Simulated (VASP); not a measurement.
Computed with optB86b-vdW, VASP's PBE PAW potentials (set 64) (plane waves; VASP 6.6.1).

A VASP calculation is set up with these files.

File POSCAR:
```
GaP
2.7081480
  0.0000000000   0.9999999614   0.9999999614
  0.9999999614   0.0000000000   0.9999999614
  0.9999999614   0.9999999614   0.0000000000
Ga P
1 1
Cart
  0.0000000000   0.0000000000   0.0000000000
  0.4999999807   0.4999999807   0.4999999807
```

### KPOINTS
```
Automatic mesh
0
Gamma
8 8 8
0 0 0
```

### INCAR
```
AGGAC=0.0
ALGO=Normal
EDIFF=1E-7
ENCUT=520
GGA=MK
ISIF=2
ISMEAR=0
LASPH=.TRUE.
LCHARG=.FALSE.
LMAXMIX=4
LREAL=.FALSE.
LUSE_VDW=.TRUE.
LWAVE=.FALSE.
NELM=100
PARAM1=0.1234
PARAM2=1.0
PREC=Accurate
SIGMA=0.05
SYSTEM=GaP
```

POTCAR, in this order: Ga_d P (PBE.64 set). Program: vasp_std.

### Question
Estimate the energy per atom (σ→0), pressure.

### Answer

```
Item                            Value
---------------------  --------------
energy per atom (σ→0)  -2.257 eV/atom
pressure                     2.63 GPa
```

File OSZICAR:
```
...
DAV:   8    -0.451392328948E+01    0.51162E-03   -0.12880E-02   874   0.170E+00    0.158E-01
DAV:   9    -0.451414201280E+01   -0.21872E-03   -0.13190E-03   941   0.656E-01    0.722E-02
DAV:  10    -0.451418009520E+01   -0.38082E-04   -0.95406E-05  1071   0.103E-01    0.344E-02
DAV:  11    -0.451422392582E+01   -0.43831E-04   -0.54745E-05   794   0.740E-02    0.393E-03
DAV:  12    -0.451422382291E+01    0.10292E-06   -0.20018E-06   989   0.221E-02    0.316E-03
DAV:  13    -0.451422414323E+01   -0.32032E-06   -0.66647E-07   824   0.770E-03    0.159E-03
DAV:  14    -0.451422409007E+01    0.53162E-07   -0.45255E-08   577   0.311E-03
   1 F= -.45142241E+01 E0= -.45142241E+01  d E =-.127899E-11
```

The compound is GaP in the zinc blende structure. This cell is one point of a volume scan, at 0.97 of the reference volume.
